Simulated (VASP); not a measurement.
These are PW91 GGA, VASP's PBE PAW potentials (set 64) (plane waves; VASP) values and carry that method's errors.

VASP ran on this input.

**INCAR**
```
LWAVE = .False.
LORBIT = 11   # lm-projected
LMAXMIX = 4
GGA = 91
SYSTEM = Sc
PREC = Accurate
LREAL = .False.   # projection in real space or not
LCHARG = .False.
ISMEAR = 0
ICHARG = 11   # fixed density
ENCUT = 520   # plane-wave cut-off (eV)
ALGO = Normal   # blocked Davidson
SIGMA = 0.05   # width (eV)
LASPH = .True.   # aspherical one-centre terms
NELM = 100   # most electronic steps
EDIFF = 1E-7   # SCF stop (eV)
```

File KPOINTS:
```
k-points along high-symmetry lines
10
Line-mode
Reciprocal
  0.000000   0.000000   0.000000 ! GAMMA
  0.000000   0.500000   0.000000 ! M

  0.000000   0.500000   0.000000 ! M
 -0.333333   0.666667   0.000000 ! K

 -0.333333   0.666667   0.000000 ! K
  0.000000   0.000000   0.000000 ! GAMMA

  0.000000   0.000000   0.000000 ! GAMMA
  0.000000   0.000000   0.500000 ! A

  0.000000   0.000000   0.500000 ! A
  0.000000   0.500000   0.500000 ! L

  0.000000   0.500000   0.500000 ! L
 -0.333333   0.666667   0.500000 ! H

 -0.333333   0.666667   0.500000 ! H
  0.000000   0.000000   0.500000 ! A

  0.000000   0.500000   0.500000 ! L
  0.000000   0.500000   0.000000 ! M

 -0.333333   0.666667   0.500000 ! H
 -0.333333   0.666667   0.000000 ! K
```

### POSCAR
```
Sc
1
    1.6565630940    -2.8692513579     0.0000000000
    1.6565630940     2.8692513579    -0.0000000000
    0.0000000000     0.0000000000     5.1451860058
Sc
2
Direct
  0.3333330000   0.6666670000   0.2500000000
  0.6666670000   0.3333330000   0.7500000000
```

POTCAR, in this order: Sc_sv (PBE.64 set). Program: vasp_std. Read from the step before: CHGCAR.

Output

**OSZICAR**
```
       N       E                     dE             d eps       ncg     rms          rms(c)
DAV:   1     0.393589778520E+03    0.39359E+03   -0.11363E+04  2708   0.158E+03
DAV:   2     0.964092971058E+01   -0.38395E+03   -0.37877E+03  3636   0.661E+02
DAV:   3    -0.117858581031E+02   -0.21427E+02   -0.20777E+02  4432   0.182E+02
DAV:   4    -0.126131003397E+02   -0.82724E+00   -0.61117E+00  4047   0.240E+01
DAV:   5    -0.126258274262E+02   -0.12727E-01   -0.12697E-01  4448   0.345E+00
DAV:   6    -0.126260465212E+02   -0.21909E-03   -0.21908E-03  4134   0.412E-01
DAV:   7    -0.126260505147E+02   -0.39935E-05   -0.39938E-05  4462   0.626E-02
DAV:   8    -0.126260506713E+02   -0.15664E-06   -0.15647E-06  4259   0.108E-02
DAV:   9    -0.126260506748E+02   -0.35334E-08   -0.34105E-08  3040   0.211E-03
   1 F= -.12626051E+02 E0= -.12623168E+02  d E =-.576544E-02
```

File OUTCAR:
```
 val. band max:        3.7297174403   @ k =  -0.2963   0.5926   0.5000

 cond. band min:       3.7449725467   @ k =   0.0000   0.5000   0.4444



 k-point     1 :       0.0000    0.0000    0.0000
  band No.  band energies     occupation
      1     -45.5972      2.00000
      2     -45.5220      2.00000
      3     -24.5311      2.00000
      4     -24.1830      2.00000
      5     -24.1830      2.00000
      6     -24.1135      2.00000
      7     -24.1135      2.00000
      8     -24.0801      2.00000
      9      -1.4316      2.00000
     10       2.0434      2.00000
     11       4.3660      0.00000
     12       5.2485      0.00000
     13       5.2486      0.00000
     14       5.5285      0.00000
     15       5.7036      0.00000

 k-point     2 :       0.0000    0.0556    0.0000
  band No.  band energies     occupation
      1     -45.5957      2.00000
      2     -45.5215      2.00000
      3     -24.5269      2.00000
      4     -24.1908      2.00000
      5     -24.1858      2.00000
      6     -24.1218      2.00000
      7     -24.1145      2.00000
      8     -24.0821      2.00000
      9      -1.3639      2.00000
     10       2.0996      2.00000
     11       4.2988      0.00000
     12       5.1118      0.00000
     13       5.2976      0.00000
     14       5.6254      0.00000
     15       5.6685      0.00000

 k-point     3 :       0.0000    0.1111    0.0000
  band No.  band energies     occupation
      1     -45.5913      2.00000
      2     -45.5201      2.00000
      3     -24.5146      2.00000
      4     -24.2135      2.00000
      5     -24.1937      2.00000
      6     -24.1455      2.00000
      7     -24.1173      2.00000
      8     -24.0880      2.00000
      9      -1.1636      2.00000
     10       2.2605      2.00000
     11       4.1228      0.00000
     12       4.8525      0.00000
     13       5.4426      0.00000
     14       5.5379      0.00000
     15       5.7903      0.00000

...
```

The density is held fixed in this step, so its total energy and stress have no physical meaning.

The crystal is elemental Sc in the hcp structure, run without spin polarization. It is a metal: the "val. band max" and "cond. band min" lines only give the sampled levels on either side of this run's Fermi level, not the edges of a gap. That Fermi level and the occupations come from filling the k-points of the band path alone. The metal's true Fermi level has to be taken from a run on a uniform mesh. It was relaxed first.
